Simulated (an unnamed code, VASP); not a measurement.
# Te2Pt: VASP beside the unnamed code, part 2 of 2

Aim: how closely do two programs agree when they are given the same cell, functional and k mesh? The cell is taken from a series of runs on this material, whose earlier steps may have relaxed, scaled, displaced or heated it; both programs get it as it stands.

VASP 6.6.1 and the unnamed code.

So far: Set-up; VASP: zone-centre phonons, LDA, pair 1.

## Step 3: unnamed code: zone-centre phonons, LDA, pair 1

Level of this step: the unnamed code beside VASP: Kohn-Sham DFT, plane waves, LDA (unnamed code).

The unnamed code runs on its PAW soft_1 files.

The same cell, functional (in two slightly different forms) and mesh now go to the unnamed code, which takes its cutoff from its data sets.

Contents of input.yaml:

```yaml
crystal:
  lattice:
    - [3.9374991884, 0.0, 0.0]
    - [-1.9687495942, 3.3417748381, 0.0]
    - [0.0, 0.0, 30.424]
  atoms:
    - { symbol: Pt, position: [0.0, 0.0, 0.328687878] }
    - { symbol: Te, position: [0.3356777881, 0.6713555762, 0.3745583402] }
    - { symbol: Te, position: [0.6643222119, 0.3286444238, 0.2828174158] }
  periodic: [true, true, false]
kpoints:
  mp_grid: { grid: [9, 9, 1] }
hamiltonian:
  xc: lda
  pseudopotentials: { kind: paw, paw: { folder: soft_1 }, xc_functional: pbe }
scf:
  occupations: { method: fixed }
output:
  eigenvalues: true
phonons:
  method: dfpt
```

On the command line:

```console
> dft run input.yaml --threads 4 --pin off --max-ram 16384MiB --backend cpu --events-out ev --progress --plain --runs-dir out
```

Numbers of over 12 decimals in the logs are rounded to 6 here.

Log:

```text
Warning: crystal.symmetry: narrowed to the stabiliser of the run's FFT grids — unitary ops 4 → 2. A phonons.method: dfpt run fills in the rows of the dynamical matrix that it does not solve by its symmetry operations, which is exact only for operations that map its FFT grids onto themselves: filled in by any other, the frequencies could depend on the order in which like atoms are typed, or, by more than the grids' own error, on where the crystal sits among the grids' points. Excluded: 2 operations. The run can therefore solve more perturbations, solve them on more k-points, or both, and cost more. [rest of the remark cut]
Engine: dft, aarch64-unknown-linux-gnu
Pseudopotentials: kind: paw
Pseudopotential: Pt, paw, valence charge 18, recommended cutoff 420 eV (normal), soft_1/Pt.paw
Pseudopotential: Te, paw, valence charge 16, recommended cutoff 420 eV (normal), soft_1/Te.paw
Functional definition: SPW92
  exchange = slater_x
  correlation = pw_c
Crystal: 3 atoms, lattice volume = 400.326 Å³
Basis set: ecut = 420 eV, 7917 PW (Γ), exchange–correlation on 54×54×432 points (8 copies of the dense FFT grid, shifted against one another)
Bands: 30, of which v1, the nominal top of the filled ones, is band 25 counted from 1 (24 counted from 0)
Symmetry: 4 space group operations
k-points: 25 of 81 (irreducible under 2 space group operations, time reversal used)
Non-local potential: Pt, projectors of the file, l = 0: 3, l = 1: 2, l = 2: 2, l = 3: 1
Non-local potential: Te, projectors of the file, l = 0: 2, l = 1: 2, l = 2: 2, l = 3: 1
PAW form: soft (Blöchl's): semilocal exchange-correlation on the pseudo side does not see the compensation charge
PAW frozen core: Pt, regenerated for the run's functional, and the local potential with it (the file was generated under x = pbe(κ = 0.804, μ = 0.219515), c = pbe(β = 0.066725))
PAW frozen core: Te, regenerated for the run's functional, and the local potential with it (the file was generated under x = pbe(κ = 0.804, μ = 0.219515), c = pbe(β = 0.066725))
PAW one-centre angular grid: Pt, 590 points (default); XC on 64 Gauss nodes
PAW one-centre angular grid: Te, 590 points (default); XC on 64 Gauss nodes
Initial density: superposition of atomic densities (neutral atoms: chi_scale 0, normalization atom)
Initial wavefunctions: pseudopotential atomic-orbital guess
Functional: x = slater, c = lda
SCF iter   1: F=—  HF=-25902.237330 eV  |F-HF|=—  |Δ(HF+E_count)|=         —  Δρ=2.59e-2  dr2=2.45e0  ethr=3.10e-3  ⟨swp⟩=7.2  Hψ=3624  notcnv=0  defer=72
preconditioner: auto → Resta (q_TF=auto, 1.929 Å⁻¹)  ε∞=2.0  [insulator: Δε(μ)=0.899 eV  Ē_g=8.703 eV  n_scr=48 (ndim 8)  ℏωp=8.7 eV  f_vac=0.771  ε∞_Penn≈2.0  vacuum switching on, ρ_ref=5.5e-3 e/Å³]
SCF iter   2: F=—  HF=-25901.976083 eV  |F-HF|=—  |Δ(HF+E_count)|=   2.61e-1  Δρ=1.38e-2  dr2=1.65e0  ethr=3.10e-3  ⟨swp⟩=4.0  Hψ=1957  notcnv=0  defer=75
SCF iter   3: F=—  HF=-25901.680802 eV  |F-HF|=—  |Δ(HF+E_count)|=   2.95e-1  Δρ=6.78e-3  dr2=9.15e-2  ethr=3.10e-3  ⟨swp⟩=3.1  Hψ=1329  notcnv=0  defer=74
SCF iter   4: F=—  HF=-25901.654085 eV  |F-HF|=—  |Δ(HF+E_count)|=   2.67e-2  Δρ=1.21e-3  dr2=3.06e-3  ethr=1.83e-4  ⟨swp⟩=3.2  Hψ=1384  notcnv=0  defer=75
SCF iter   5: F=—  HF=-25901.653624 eV  |F-HF|=—  |Δ(HF+E_count)|=   4.61e-4  Δρ=2.42e-4  dr2=1.76e-4  ethr=6.12e-6  ⟨swp⟩=3.3  Hψ=1627  notcnv=0  defer=75
SCF iter   6: F=—  HF=-25901.653613 eV  |F-HF|=—  |Δ(HF+E_count)|=   1.14e-5  Δρ=5.43e-5  dr2=2.27e-5  ethr=3.51e-7  ⟨swp⟩=4.3  Hψ=1848  notcnv=0  defer=75
SCF iter   7: F=—  HF=-25901.653612 eV  |F-HF|=—  |Δ(HF+E_count)|=   5.64e-7  Δρ=8.49e-6  dr2=3.27e-7  ethr=4.55e-8  ⟨swp⟩=2.6  Hψ=1096  notcnv=0  defer=75
SCF iter   8: F=—  HF=-25901.653720 eV  |F-HF|=—  |Δ(HF+E_count)|=   1.08e-4  Δρ=2.36e-6  dr2=4.19e-8  ethr=6.53e-10  ⟨swp⟩=4.2  Hψ=1775  notcnv=0  defer=75
SCF iter   9: F=—  HF=-25901.653720 eV  |F-HF|=—  |Δ(HF+E_count)|=   3.57e-9  Δρ=5.30e-7  dr2=2.15e-9  ethr=8.37e-11  ⟨swp⟩=3.4  Hψ=1620  notcnv=0  defer=75
SCF iter  10: F=-25901.653720 eV  HF=-25901.653720 eV  |F-HF|=2.55e-10  |Δ(HF+E_count)|=   1.92e-9  Δρ=5.27e-8  dr2=1.45e-11  ethr=1.00e-12  ⟨swp⟩=29.8  Hψ=9064  notcnv=0
SCF 1 converged in 10 iterations: F = -25901.653720 eV  dr2 = 1.45e-11
  greatest PAW one-centre occupation: 1.000 electrons in one spin orbital (limit 2), on the Pt atom at site 0 (counted from 0), in its partial waves of l = 0
DFPT response loops at Γ: preconditioner auto → none (the input reference at scf.mixing.eps_inf says where Resta's filter doesn't serve); β = 0.50; Broyden in place of MSR1
SCF converged after 10 iterations
Free energy (F): -25901.653720 eV
Harris-Foulkes:  -25901.653720 eV  (|F-HF|=2.55e-10)
Internal energy: -25901.653720 eV  (E = F + TS)
E sigma→0 (E₀):  -25901.653720 eV
Fermi energy:    -4.717581 eV
--- Per-component energies (eV) ---
  E_band       = -1609.208202
  E_kinetic    = 946.889091
  E_local      = -111649.593331  (includes V_loc(G=0)·N_el)
  E_nonlocal   = 353.626342
  E_hartree    = 55169.936548
  E_xc         = -476.193444
  E_vxc        = -477.806092  (∫ρ·V_xc dr)
  E_paw        = -18245.257256  (= ΣΔE_a)
  E_vpaw       = -1122.198894  (= ΣTr[D̂ρ^β])
  E_aug_tail   = 0.001229  (compensation charges beyond the density's cutoff)
  E_ewald      = 47997.115909
  E_core_change = 1.821192  (= ΣΔE_core)
  E_smearing   = -0.000000  (= −TS)
  E_closure    = -0.000000  (closes the sum)
  Σ components = -25901.653720   (vs F -25901.653720, Δ=0.00e0)
--- Band table (eV; the first three rows and the last of 25) ---
  k-point 0: bands = [... 21 lower, -7.0118, -5.7869, -4.8910, -4.7176, -2.3386, -2.3260, -1.0274 (-1.0276°), -0.8329, ... 1 higher]
  k-point 1: bands = [... 21 lower, -7.2252, -5.5485, -5.2263, -5.0141, -3.2757, -2.5742, -0.6746 (-0.6751°), -0.4366, ... 1 higher]
  k-point 2: bands = [... 21 lower, -7.7018, -6.0001, -5.4936, -5.3482, -4.1707, -2.8134, -0.7442 (-0.7442°), -0.0787, ... 1 higher]
  k-point 24: bands = [... 21 lower, -8.0401, -7.0931, -6.8794, -5.7342, -4.2342, -3.2542, -0.1850, 0.2525, ... 1 higher]
  ° read free of the cell's end (the report's vacuum.weakly_bound_levels)
--- Phonons (Γ-DFPT): 9 representative perturbations + reference, on 25 of 81 k-points (Σ response iterations 40) ---
  ASR residual: 2.031e-4 → 0.000e0 eV/Å²; symmetrization residual: 4.413e-5 eV/Å²
  The last average, over the group as it would stand without the narrowing to the FFT grids, took up to 1.347e-5 eV/Å² of the zone centre's force constants
  ASR residual per site (eV/Å²): 2.03e-4 7.18e-5 7.26e-5
  Γ frequencies (cm⁻¹): 0.00 0.00 0.00 134.18 135.75 160.52 186.91 188.63 191.48
  non-analytic LO–TO correction: not included (Born effective charges unavailable; polar crystals: no LO–TO splitting at Γ)
```

It took 1.7 min on 4 threads of Arm Neoverse V2, shared host; peak memory 1.3 GiB.

In the SCF lines HF is the Harris–Foulkes energy and dr2 the Hartree energy of the density residual, in eV; the loop may stop once dr2 is under the threshold and the program's other checks hold. Hψ counts applications of the Hamiltonian.

## Step 4: Side by side

Known differences besides the potentials themselves: fixed occupations in the unnamed code, narrow Gaussian smearing in VASP; the unnamed code cuts the interaction across the vacuum, VASP repeats the sheet without a dipole correction; the data sets hold 50 valence electrons in the unnamed code (on its PAW soft_1 files) and 22 in VASP; the cutoff is 420 eV in the unnamed code and 500 eV in VASP; VASP's log shows a relativistic correction to its local exchange, the unnamed code's none. Total energies have different zeros and are not compared.

Compared:

```
             quantity  unnamed  VASP  difference
optical mode 1 (cm⁻¹)   134.2  134.3     -0.12 %
optical mode 2 (cm⁻¹)   135.8  135.8     -0.07 %
optical mode 3 (cm⁻¹)   160.5  161.1     -0.35 %
optical mode 4 (cm⁻¹)   186.9  187.2     -0.16 %
optical mode 5 (cm⁻¹)   188.6  188.7     -0.04 %
optical mode 6 (cm⁻¹)   191.5  191.6     -0.06 %
```

Modes are paired by rising frequency, not by their patterns, so a pair may set unlike modes beside each other; they are those without the splitting of longitudinal modes. Where the cell holds vacuum, a pressure given here is an average over it and none of the material.

## Step 5: unnamed code: zone-centre phonons, LDA, pair 2

Second derivatives magnify differences that forces hide, and they need a tight electronic threshold.

The cell is taken from a series of runs on this material, whose earlier steps may have relaxed, scaled, displaced or heated it; both programs get it as it stands.

input.yaml, the sections that differ from step 3:

```yaml
crystal:
  lattice:
    - [3.8981241965, 0.0, 0.0]
    - [-1.9490620982, 3.4099743245, 0.0]
    - [0.0, 0.0, 30.424]
  atoms:
    - { symbol: Pt, position: [0.0, 0.0, 0.328687878] }
    - { symbol: Te, position: [0.3322263609, 0.6644527219, 0.3741982929] }
    - { symbol: Te, position: [0.6677736391, 0.3355472781, 0.2831774631] }
  periodic: [true, true, false]
# kpoints, hamiltonian, scf, output, phonons: as in step 3
```

Log:

```text
[...]
Crystal: 3 atoms, lattice volume = 404.411 Å³
Basis set: ecut = 420 eV, 8009 PW (Γ), exchange–correlation on 54×54×432 points (8 copies of the dense FFT grid, shifted against one another)
Bands: 30, of which v1, the nominal top of the filled ones, is band 25 counted from 1 (24 counted from 0)
Symmetry: 4 space group operations
[...]
k-point 24: bands = [... 21 lower, -7.9694, -7.1682, -6.8727, -5.6996, -4.2501, -3.2163, -0.3051, 0.2372, ... 1 higher]
  ° read free of the cell's end (the report's vacuum.weakly_bound_levels)
[...]
ASR residual: 1.790e-4 → 0.000e0 eV/Å²; symmetrization residual: 5.168e-5 eV/Å²
[...]
ASR residual per site (eV/Å²): 1.79e-4 1.25e-4 1.23e-4
  Γ frequencies (cm⁻¹): 0.00 0.00 0.00 134.22 135.06 159.95 186.08 187.63 188.38
[...]
[key lines of the parts left out:]
SCF converged after 10 iterations
Free energy (F): -25901.662691 eV
Fermi energy:    -4.814390 eV
```

Elapsed: 1.7 min, on 4 threads of Arm Neoverse V2, shared host; peak memory 1.3 GiB.

## Step 6: VASP: zone-centre phonons, LDA, pair 2

The same cell, functional (in two slightly different forms) and mesh now go to VASP, with its own data sets.

Contents of INCAR:

```
SYSTEM = Te2Pt
PREC = Accurate
ENCUT = 500
EDIFF = 1E-08
NELM = 120
ISMEAR = 0
SIGMA = 0.01
LREAL = .FALSE.
ALGO = Normal
GGA = PW92
NBANDS = 17
LASPH = .TRUE.
LORBIT = 11
LWAVE = .FALSE.
LCHARG = .FALSE.
ISIF = 2
IBRION = 8
GGA_COMPAT = .FALSE.
EFERMI = MIDGAP
NELMDL = -8
KPAR = 2
```

Contents of POSCAR:

```
Te2Pt
1.0
    3.8981241965      0.0000000000      0.0000000000
   -1.9490620982      3.4099743245      0.0000000000
    0.0000000000      0.0000000000     30.4240000000
Pt Te
1 2
Direct
    0.0000000000      0.0000000000      0.3286878780
    0.3322263610      0.6644527219      0.3741982929
    0.6677736390      0.3355472781      0.2831774631
```

Contents of KPOINTS:

```
Automatic mesh
0
Gamma
9 9 1
0 0 0
```

The projector-augmented-wave data sets are Pt and Te (LDA family, release 64).

On the command line:

```console
> mpirun -np 2 vasp_std
```

Log:

```text
[banner, memory and clock lines left out]
running    2 mpi-ranks, on    1 nodes
[...]
[... a notice as in an earlier step ...]

 LDA part: xc-table for (Slater(with rela. corr.)+PW92), standard interpolation
 POSCAR, INCAR and KPOINTS ok, starting setup
[...]
entering main loop
       N       E                     dE             d eps       ncg     rms          rms(c)
DAV:   1     0.161483889208E+03    0.16148E+03   -0.63375E+03   850   0.858E+02
DAV:   2     0.184917883898E+01   -0.15963E+03   -0.15056E+03  1379   0.148E+02
DAV:   3    -0.161805639996E+02   -0.18030E+02   -0.17880E+02  1071   0.626E+01
DAV:   4    -0.165368455674E+02   -0.35628E+00   -0.35594E+00  1273   0.102E+01
[...]
DAV:  30    -0.159540044519E+02   -0.14005E-07    0.31819E-10   962   0.579E-05    0.371E-05
DAV:  31    -0.159540044635E+02   -0.11694E-07    0.30321E-10   765   0.520E-05    0.861E-06
DAV:  32    -0.159540044687E+02   -0.51070E-08    0.35534E-10   826   0.167E-05
   1 F= -.15954004E+02 E0= -.15954004E+02  d E =0.000000E+00
[...]
RMM:  10    -0.423566295856E-01    0.25384E-07    0.12849E-08  1536   0.578E-05    0.112E-05
RMM:  11    -0.423566418692E-01   -0.12284E-07   -0.17533E-08  1557   0.204E-05    0.443E-06
RMM:  12    -0.423566479175E-01   -0.60483E-08   -0.46941E-09  1547   0.813E-06    0.338E-06
 first order change of Fermi-energy  -0.51555E+00
 force on displaced ion       2 direction 2 :  -0.000  -7.800   0.038
 Linear response progress:
  Degree of freedom:   6/  6
       N       E                     dE             d eps       ncg     rms          rms(c)
RMM:   1    -0.779727065115E-01   -0.77973E-01    0.30769E-02  2000   0.108E+00
RMM:   2    -0.769567422146E-01    0.10160E-02   -0.18215E-03  1399   0.235E-01    0.157E-01
RMM:   3    -0.767894769874E-01    0.16727E-03   -0.15699E-04  1449   0.657E-02    0.106E-01
RMM:   4    -0.766586249057E-01    0.13085E-03   -0.11091E-04  1532   0.477E-02    0.206E-02
[...]
RMM:  17    -0.766766539663E-01   -0.35535E-07    0.85120E-09  1661   0.380E-05    0.530E-06
RMM:  18    -0.766766661625E-01   -0.12196E-07   -0.14368E-08  1614   0.230E-05    0.119E-05
RMM:  19    -0.766766753238E-01   -0.91613E-08   -0.57482E-09  1461   0.116E-05    0.948E-06
 first order change of Fermi-energy  -0.34313E-01
 force on displaced ion       2 direction 3 :   0.000   0.038  -9.597
 Linear response finished
```

OUTCAR, selected parts (step 6):

```text
  Total        0.6667013      0.2496768      0.0628056      0.0000000     -0.0004412     -0.0000000
  in kB        2.6413066      0.9891579      0.2488203      0.0000000     -0.0017477     -0.0000000
  external PRESSURE =       1.2930949 kB  Pullay stress =       0.0000000 kB

 POSITION                                       TOTAL-FORCE (eV/Angst)
 -----------------------------------------------------------------------------------
      0.00000      0.00000     10.00000        -0.000000      0.000000      0.000000
      0.00000      2.26577     11.38461         0.000000      0.000202      0.028072
      1.94906      1.14421      8.61539        -0.000000     -0.000202     -0.028072
 -----------------------------------------------------------------------------------
    total drift:                                0.000000      0.000000     -0.000011

[... 1 part as in an earlier step ...]

[... 1 further part left out ...]
```

## Step 7: Comparison

What differs besides the data sets and the points named for the pairs above, as far as they apply: the data sets hold 50 valence electrons in the unnamed code (on its PAW soft_1 files) and 22 in VASP. Total energies have different zeros and are not compared.

Both answers:

| quantity | unnamed code | VASP | difference |
| --- | --- | --- | --- |
| optical mode 1 (cm⁻¹) | 134.2 | 134.4 | -0.10 % |
| optical mode 2 (cm⁻¹) | 135.1 | 135.2 | -0.08 % |
| optical mode 3 (cm⁻¹) | 159.9 | 160.5 | -0.36 % |
| optical mode 4 (cm⁻¹) | 186.1 | 186.4 | -0.15 % |
| optical mode 5 (cm⁻¹) | 187.6 | 187.8 | -0.08 % |
| optical mode 6 (cm⁻¹) | 188.4 | 188.4 | +0.00 % |

Modes are paired by rising frequency, not by their patterns, so a pair may set unlike modes beside each other; they are those without the splitting of longitudinal modes. Where the cell holds vacuum, a pressure given here is an average over it and none of the material.

## Step 8: Results

| Quantity | Value |
| --- | --- |
| r.m.s. difference of the optical zone-centre modes, each program's sorted by frequency (zone-centre phonons, LDA, pair 1) | 0.28 cm⁻¹ |
| r.m.s. difference of the optical zone-centre modes, each program's sorted by frequency (zone-centre phonons, LDA, pair 2) | 0.28 cm⁻¹ |

In words: The r.m.s. difference of the optical zone-centre modes, each program's sorted by frequency is 0.28 cm⁻¹ (zone-centre phonons, LDA, pair 1). The data sets hold unlike numbers of valence electrons (50 in the unnamed code and 22 in VASP), so part of the differences may come from the potentials. How closely two codes agree says nothing of how well the functional describes the real material.

[Lines on the potential files, build, host, timing and source positions are cut from VASP's logs without a mark.]

[Logs are printed without paths, hosts, clocks, repeated set-up lines and the standing remarks that a program may print on its own settings, such as how far it seeks lower states.]

[Hosts, paths, dates, database ids (printed as entryN), source tags and the programs' standing remarks are cut or masked in the printed files.]

[VASP runs that did not converge can be left out without a line of their own.]
